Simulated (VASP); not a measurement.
# SiMo3: structure and properties in VASP

Aim: relax SiMo3, then compute properties on the relaxed cell. The steps: full relaxation (PBEsol), second relaxation, density, ELF and potential (PBEsol), bands along the symmetry lines (PBEsol), density of states (PBEsol), vibrations at Γ (PBEsol) and optical spectrum (PBEsol). The start is a cell from a database of measured crystal structures.

Method: PBEsol; plane waves and PAW (Si, Mo_sv), in VASP 6.6.1.

### 1. The starting structure

Before any relaxation, the start is as follows. Symmetry: Pm-3n, No. 223, cubic system. The conventional cell has a = 4.889 Å, b = 4.889 Å, c = 4.889 Å, α = 90.00°, β = 90.00°, γ = 90.00°. Nearest to Si lie 12 Mo at 2.73 Å. Nearest to Mo lie 2 Mo at 2.44 Å and 4 Si at 2.73 Å. Farther neighbours are not listed.

Coordinates:

```cif
data_structure
_symmetry_space_group_name_H-M 'P 1'
_symmetry_Int_Tables_number 1
_cell_length_a 4.8890
_cell_length_b 4.8890
_cell_length_c 4.8890
_cell_angle_alpha 90.000
_cell_angle_beta 90.000
_cell_angle_gamma 90.000
_cell_volume 116.86
loop_
_atom_site_label
_atom_site_type_symbol
_atom_site_fract_x
_atom_site_fract_y
_atom_site_fract_z
_atom_site_occupancy
Si1 Si 0.00000 0.00000 0.00000 1
Si2 Si 0.50000 0.50000 0.50000 1
Mo3 Mo 0.25000 0.00000 0.50000 1
Mo4 Mo 0.50000 0.75000 0.00000 1
Mo5 Mo 0.75000 0.00000 0.50000 1
Mo6 Mo 0.50000 0.25000 0.00000 1
Mo7 Mo 0.00000 0.50000 0.75000 1
Mo8 Mo 0.00000 0.50000 0.25000 1
```

### 2. Full relaxation (PBEsol)

Properties are meant for the cell that this level of theory prefers, so cell and atoms are relaxed first (ISIF = 3) until forces and stress are small; EDIFFG sets the threshold. PBEsol restores the gradient expansion of exchange and is tuned for the cells of solids.

The input, INCAR:

```
SYSTEM = SiMo3
PREC = Accurate
ENCUT = 400
EDIFF = 1E-06
NELM = 100
ISMEAR = 1
SIGMA = 0.2
LREAL = .FALSE.
ALGO = Normal
GGA = PS
NBANDS = 57
LASPH = .TRUE.
LORBIT = 11
LWAVE = .FALSE.
LCHARG = .FALSE.
KPAR = 4
IBRION = 2
NSW = 60
ISIF = 3
EDIFFG = -0.01
```

The input, POSCAR:

```
SiMo3
1.0
    4.8890000000      0.0000000000      0.0000000000
    0.0000000000      4.8890000000      0.0000000000
    0.0000000000      0.0000000000      4.8890000000
Si Mo
2 6
Direct
    0.0000000000      0.0000000000      0.0000000000
    0.5000000000      0.5000000000      0.5000000000
    0.2500000000      0.0000000000      0.5000000000
    0.5000000000      0.7500000000      0.0000000000
    0.7500000000      0.0000000000      0.5000000000
    0.5000000000      0.2500000000      0.0000000000
    0.0000000000      0.5000000000      0.7500000000
    0.0000000000      0.5000000000      0.2500000000
```

The input, KPOINTS:

```
Automatic mesh
0
Gamma
4 4 4
0 0 0
```

The projector-augmented-wave data sets are Si and Mo_sv (PBE family, release 64).

On the command line:

```
> mpirun -np 4 vasp_std
```

The program printed:

```text
[banner, memory and clock lines left out]
running    4 mpi-ranks, on    1 nodes
 distrk:  each k-point on    1 cores,    4 groups
 distr:  one band on    1 cores,    1 groups

 POSCAR found type information on POSCAR SiMo
 POSCAR found :  2 types and       8 ions
|                                                                             |
|               ----> ADVICE to this user running VASP <----                  |
|                                                                             |
|     You enforced a specific xc type in the INCAR file but a different       |
|     [... a line on the potential file left out ...]
|     I HOPE YOU KNOW WHAT YOU ARE DOING!                                     |
|                                                                             |

 LDA part: xc-table for (Slater+PW92), standard interpolation
 POSCAR, INCAR and KPOINTS ok, starting setup
 FFT: planning ... GRIDC
 FFT: planning ... GRID_SOFT
 FFT: planning ... GRID
 WAVECAR not read
 entering main loop
       N       E                     dE             d eps       ncg     rms          rms(c)
DAV:   1     0.953982634747E+03    0.95398E+03   -0.49182E+04  1164   0.136E+03
DAV:   2    -0.485610650034E+02   -0.10025E+04   -0.97255E+03  1247   0.472E+02
DAV:   3    -0.888032537257E+02   -0.40242E+02   -0.38821E+02  1454   0.857E+01
DAV:   4    -0.896078051166E+02   -0.80455E+00   -0.79553E+00  1376   0.102E+01
DAV:   5    -0.896250755175E+02   -0.17270E-01   -0.17235E-01  1384   0.139E+00    0.457E+01
DAV:   6    -0.853838942260E+02    0.42412E+01   -0.14878E+01  1270   0.173E+01    0.124E+01
DAV:   7    -0.850174845216E+02    0.36641E+00   -0.97569E-01  1408   0.419E+00    0.345E+00
DAV:   8    -0.849553833550E+02    0.62101E-01   -0.13338E-01  1291   0.119E+00    0.606E-01
DAV:   9    -0.849538473674E+02    0.15360E-02   -0.70342E-03  1416   0.328E-01    0.304E-01
DAV:  10    -0.849536373296E+02    0.21004E-03   -0.76460E-04  1349   0.159E-01    0.132E-01
DAV:  11    -0.849536499670E+02   -0.12637E-04   -0.39779E-05  1336   0.295E-02    0.252E-02
DAV:  12    -0.849536472527E+02    0.27143E-05   -0.94343E-06  1335   0.163E-02    0.276E-03
DAV:  13    -0.849536467358E+02    0.51687E-06   -0.26864E-07   840   0.243E-03
   1 F= -.84953647E+02 E0= -.84949446E+02  d E =-.849536E+02
 curvature:   0.00 expect dE= 0.000E+00 dE for cont linesearch  0.000E+00
 trial: gam= 0.00000 g(F)=  0.165E-49 g(S)=  0.131E+00 ort = 0.000E+00 (trialstep = 0.100E+01)
 search vector abs. value=  0.131E+00
 bond charge predicted
       N       E                     dE             d eps       ncg     rms          rms(c)
DAV:   1    -0.875323675149E+02   -0.25787E+01   -0.73298E+01  1150   0.556E+01    0.231E+01
DAV:   2    -0.849865493578E+02    0.25458E+01   -0.80465E+00  1148   0.156E+01    0.283E+00
DAV:   3    -0.848515462205E+02    0.13500E+00   -0.75295E-01  1277   0.446E+00    0.324E+00
DAV:   4    -0.848523618614E+02   -0.81564E-03   -0.17344E-01  1262   0.120E+00    0.490E-01
DAV:   5    -0.848478063293E+02    0.45555E-02   -0.15338E-02  1247   0.586E-01    0.353E-01
DAV:   6    -0.848468929037E+02    0.91343E-03   -0.54610E-03  1257   0.227E-01    0.137E-01
DAV:   7    -0.848469104816E+02   -0.17578E-04   -0.67234E-04  1376   0.857E-02    0.283E-02
DAV:   8    -0.848469097459E+02    0.73566E-06   -0.88117E-06  1092   0.125E-02
   2 F= -.84846910E+02 E0= -.84840943E+02  d E =0.106737E+00
 trial-energy change:    0.106737  1 .order    0.110347   -0.131279    0.351973
 step:   0.2807(harm=  0.2717)  dis= 0.00000  next Energy=   -84.972152 (dE=-0.185E-01)
 bond charge predicted
       N       E                     dE             d eps       ncg     rms          rms(c)
DAV:   1    -0.863915889739E+02   -0.15447E+01   -0.38806E+01  1150   0.410E+01    0.137E+01
DAV:   2    -0.850298112668E+02    0.13618E+01   -0.46640E+00  1149   0.115E+01    0.223E+00
DAV:   3    -0.849732444788E+02    0.56567E-01   -0.37602E-01  1301   0.313E+00    0.151E+00
DAV:   4    -0.849721043387E+02    0.11401E-02   -0.50763E-02  1275   0.647E-01    0.417E-01
DAV:   5    -0.849720953695E+02    0.89692E-05   -0.97330E-03  1226   0.502E-01    0.418E-01
DAV:   6    -0.849724667588E+02   -0.37139E-03   -0.87657E-04  1318   0.115E-01    0.477E-02
DAV:   7    -0.849724526096E+02    0.14149E-04   -0.82982E-05  1286   0.305E-02    0.109E-02
DAV:   8    -0.849724533701E+02   -0.76050E-06   -0.43403E-06  1062   0.661E-03
   3 F= -.84972453E+02 E0= -.84967675E+02  d E =-.188066E-01
 curvature:  -0.14 expect dE=-0.182E-05 dE for cont linesearch -0.182E-05
 trial: gam=-0.01001 g(F)=  0.327E-49 g(S)=  0.134E-04 ort = 0.133E-02 (trialstep = 0.856E+00)
 search vector abs. value=  0.147E-08
 reached required accuracy - stopping structural energy minimisation
```

Run time: 21 s. Hardware: 4 MPI ranks of Intel Xeon Platinum 8488C (Sapphire Rapids), shared host; peak memory 0.78 GiB.

Lines that name or quote the potential files are left out of all logs, and their timing lines are given in words.

Parts of OUTCAR (step 2):

```text
ion  position               nearest neighbor table
   1  0.000  0.000  0.000-   3 2.73   4 2.73   5 2.73   6 2.73   7 2.73   8 2.73   3 2.73   5 2.73
                             7 2.73   8 2.73   4 2.73   6 2.73
   2  0.500  0.500  0.500-   3 2.73   4 2.73   5 2.73   6 2.73   7 2.73   8 2.73   4 2.73   6 2.73
                             3 2.73   5 2.73   7 2.73   8 2.73
   3  0.250  0.000  0.500-   5 2.44   5 2.44   1 2.73   1 2.73   2 2.73   2 2.73   8 2.99   4 2.99
                             4 2.99   6 2.99   6 2.99   7 2.99   8 2.99   7 2.99
   4  0.500  0.750  0.000-   6 2.44   6 2.44   1 2.73   2 2.73   2 2.73   1 2.73   8 2.99   5 2.99
                             3 2.99   5 2.99   3 2.99   7 2.99   7 2.99   8 2.99
   5  0.750  0.000  0.500-   3 2.44   3 2.44   1 2.73   1 2.73   2 2.73   2 2.73   8 2.99   4 2.99
                             4 2.99   6 2.99   6 2.99   7 2.99   8 2.99   7 2.99
   6  0.500  0.250  0.000-   4 2.44   4 2.44   1 2.73   2 2.73   2 2.73   1 2.73   8 2.99   3 2.99
                             3 2.99   5 2.99   5 2.99   7 2.99   7 2.99   8 2.99
   7  0.000  0.500  0.750-   8 2.44   8 2.44   1 2.73   2 2.73   1 2.73   2 2.73   3 2.99   4 2.99
                             5 2.99   3 2.99   5 2.99   6 2.99   4 2.99   6 2.99
   8  0.000  0.500  0.250-   7 2.44   7 2.44   1 2.73   2 2.73   1 2.73   2 2.73   3 2.99   4 2.99
                             5 2.99   3 2.99   5 2.99   6 2.99   4 2.99   6 2.99

  LATTYP: Found a simple cubic cell.
 ALAT       =     4.8890000000

 Subroutine GETGRP returns: Found 48 space group operations
 (whereof 24 operations were pure point group operations)

The static configuration has the point symmetry T_h .
 The point group associated with its full space group is O_h .

 Found     10 irreducible k-points:

   k-points           NKPTS =     10   k-points in BZ     NKDIM =     10   number of bands    NBANDS=     57

   dimension x,y,z NGX =    32 NGY =   32 NGZ =   32
   dimension x,y,z NGXF=    64 NGYF=   64 NGZF=   64

   ENCUT  =  400.0 eV  29.40 Ry    5.42 a.u.   7.97  7.97  7.97*2*pi/ulx,y,z

   NELECT =      92.0000    total number of electrons

 k-points in reciprocal lattice and weights: Automatic mesh
   0.00000000  0.00000000  0.00000000       0.016
   0.25000000  0.00000000  0.00000000       0.094
   0.50000000  0.00000000  0.00000000       0.047
   0.25000000  0.25000000  0.00000000       0.188
   0.50000000  0.25000000  0.00000000       0.188
   0.50000000  0.50000000  0.00000000       0.047
   0.25000000  0.25000000  0.25000000       0.125
   0.50000000  0.25000000  0.25000000       0.188
   0.50000000  0.50000000  0.25000000       0.094
   0.50000000  0.50000000  0.50000000       0.016

 average (electrostatic) potential at core
       1 -76.4308       2 -76.4308       3 -68.5802       4 -68.5802       5 -68.5802
       6 -68.5802       7 -68.5802       8 -68.5802

 E-fermi :  12.8274

 k-point     1 :       0.0000    0.0000    0.0000
  band No.  band energies     occupation
    ...
     40      10.6327      2.00000
     41      10.6327      2.00000
     42      10.6327      2.00000
     43      11.2642      2.00000
     44      11.2642      2.00000
     45      14.1328     -0.00000
     46      14.1328     -0.00000
     47      14.1328     -0.00000
     48      14.9781     -0.00000
     49      15.2749     -0.00000
    ...

 k-point     2 :       0.2500    0.0000    0.0000
  band No.  band energies     occupation
    ...
     40      10.5852      2.00000
     41      10.8704      2.00000
     42      10.8704      2.00000
     43      11.3920      2.00000
     44      11.5167      2.00000
     45      13.1463     -0.04661
     46      13.8291     -0.00000
     47      13.8291     -0.00000
     48      14.6433     -0.00000
     49      14.8081     -0.00000
    ...

 k-point     3 :       0.5000    0.0000    0.0000
  band No.  band energies     occupation
    ...
     40      10.2298      2.00000
     41      10.3388      2.00000
     42      10.3388      2.00000
     43      11.1353      2.00000
     44      11.1353      2.00000
     45      13.1389     -0.05005
     46      13.1389     -0.05005
     47      13.8007     -0.00000
     48      13.8007     -0.00000
     49      14.3947     -0.00000
    ...

  Total       -0.0272407     -0.0272407     -0.0272407     -0.0000000      0.0000000      0.0000000
  in kB       -0.3786374     -0.3786374     -0.3786374     -0.0000000      0.0000000      0.0000000
  external PRESSURE =      -0.3786374 kB  Pullay stress =       0.0000000 kB

  energy-cutoff  :      400.00
  volume of cell :      115.27
      direct lattice vectors                 reciprocal lattice vectors
     4.866706333  0.000000000  0.000000000     0.205477777  0.000000000  0.000000000
    -0.000000000  4.866706333  0.000000000    -0.000000000  0.205477777  0.000000000
     0.000000000  0.000000000  4.866706333    -0.000000000 -0.000000000  0.205477777

 POSITION                                       TOTAL-FORCE (eV/Angst)
 -----------------------------------------------------------------------------------
      0.00000      0.00000      0.00000         0.000000     -0.000000     -0.000000
      2.43335      2.43335      2.43335         0.000000     -0.000000     -0.000000
      1.21668      0.00000      2.43335        -0.000000      0.000000     -0.000000
      2.43335      3.65003      0.00000        -0.000000     -0.000000      0.000000
      3.65003      0.00000      2.43335         0.000000      0.000000      0.000000
      2.43335      1.21668      0.00000         0.000000      0.000000     -0.000000
     -0.00000      2.43335      3.65003         0.000000     -0.000000     -0.000000
     -0.00000      2.43335      1.21668        -0.000000     -0.000000     -0.000000
 -----------------------------------------------------------------------------------
    total drift:                                0.000000     -0.000000     -0.000000

  FREE ENERGIE OF THE ION-ELECTRON SYSTEM (eV)
  ---------------------------------------------------
  free  energy   TOTEN  =       -84.9724533701 eV

  energy  without entropy=      -84.9581188615  energy(sigma->0) =      -84.96767520

 reached required accuracy - stopping structural energy minimisation

 total charge
# of ion       s       p       d       tot
------------------------------------------
    1        0.711   0.902   0.000   1.613
    2        0.711   0.902   0.000   1.613
    3        2.340   6.211   4.101  12.652
    4        2.340   6.211   4.101  12.652
    5        2.340   6.211   4.101  12.652
    6        2.340   6.211   4.101  12.652
    7        2.340   6.211   4.101  12.652
    8        2.340   6.211   4.101  12.652
--------------------------------------------------
tot         15.464  39.068  24.605  79.136

[... 3 further parts left out ...]
```

CONTCAR:

```
SiMo3
   1.00000000000000
     4.8667063327770297    0.0000000000000000    0.0000000000000000
    -0.0000000000000000    4.8667063327770297    0.0000000000000000
     0.0000000000000000    0.0000000000000000    4.8667063327770297
  Si              Mo
     2     6
Direct
     0.0000000000000000    0.0000000000000000    0.0000000000000000
     0.5000000000000000    0.5000000000000000    0.5000000000000000
     0.2500000000000000    0.0000000000000000    0.5000000000000000
     0.5000000000000000    0.7500000000000000    0.0000000000000000
     0.7500000000000000    0.0000000000000000    0.5000000000000000
     0.5000000000000000    0.2500000000000000    0.0000000000000000
     0.0000000000000000    0.5000000000000000    0.7500000000000000
     0.0000000000000000    0.5000000000000000    0.2500000000000000
```

The k-mesh is coarse for a metal. The PAW data sets were made with PBE, which is usual practice but a small mismatch for other functionals. The run keeps the 48 symmetry operations of its start, so it cannot find a distortion of lower symmetry.

The steps of the relaxation:

| step | energy less that of the first step (eV) | largest force (eV/Å) | pressure (GPa) | volume (Å³) |
| --- | --- | --- | --- | --- |
| 1 | 0.0000 | 0.0000 | -3.69 | 116.86 |
| 2 | 0.1067 | 0.0000 | 10.40 | 111.26 |
| 3 | -0.0188 | 0.0000 | -0.04 | 115.27 |

| conventional cell, symmetrised | before | after | change |
| --- | --- | --- | --- |
| a (Å) | 4.889 | 4.867 | -0.5 % |
| b (Å) | 4.889 | 4.867 | -0.5 % |
| c (Å) | 4.889 | 4.867 | -0.5 % |
| volume (Å³/atom) | 14.61 | 14.41 | -1.4 % |

Final coordinates:

```xyz
8
Lattice="4.8667 0.0000 0.0000 0.0000 4.8667 0.0000 0.0000 0.0000 4.8667" Properties=species:S:1:pos:R:3 pbc="T T T"
Si    0.0000    0.0000    0.0000
Si    2.4334    2.4334    2.4334
Mo    1.2167    0.0000    2.4334
Mo    2.4334    3.6500    0.0000
Mo    3.6500    0.0000    2.4334
Mo    2.4334    1.2167    0.0000
Mo    0.0000    2.4334    3.6500
Mo    0.0000    2.4334    1.2167
```

This step gave:

| Property | Result |
| --- | --- |
| electrons | 92 |
| bands | 57 |
| irreducible k-points | 10 |
| symmetry operations | 48 |
| free energy (TOTEN) | -84.9725 eV |
| energy at zero smearing | -84.9677 eV |
| Fermi energy | 12.83 eV |
| pressure | -0.03786 GPa |
| metallic | yes |
| SCF cycles over all ionic steps | 29 |

It ends with forces that vanish by symmetry and a pressure of -0.04 GPa. The volume lies -1.4 % from that of the database's start, which holds the thermal and zero-point expansion of its experiment.

[end of part 1 of 5]

[Lines on the potential files, build, host, timing and source positions are cut from VASP's logs without a mark.]

[Logs are printed without paths, hosts, clocks, repeated set-up lines and the standing remarks that a program may print on its own settings, such as how far it seeks lower states.]

[Hosts, paths, dates, database ids (printed as entryN), source tags and the programs' standing remarks are cut or masked in the printed files.]

[A measured line is paired with the nearest computed mode of its activity, which favours agreement.]

[In band tables of VASP the shares of atoms and orbitals are scaled to a sum of 1 inside the atoms' spheres.]
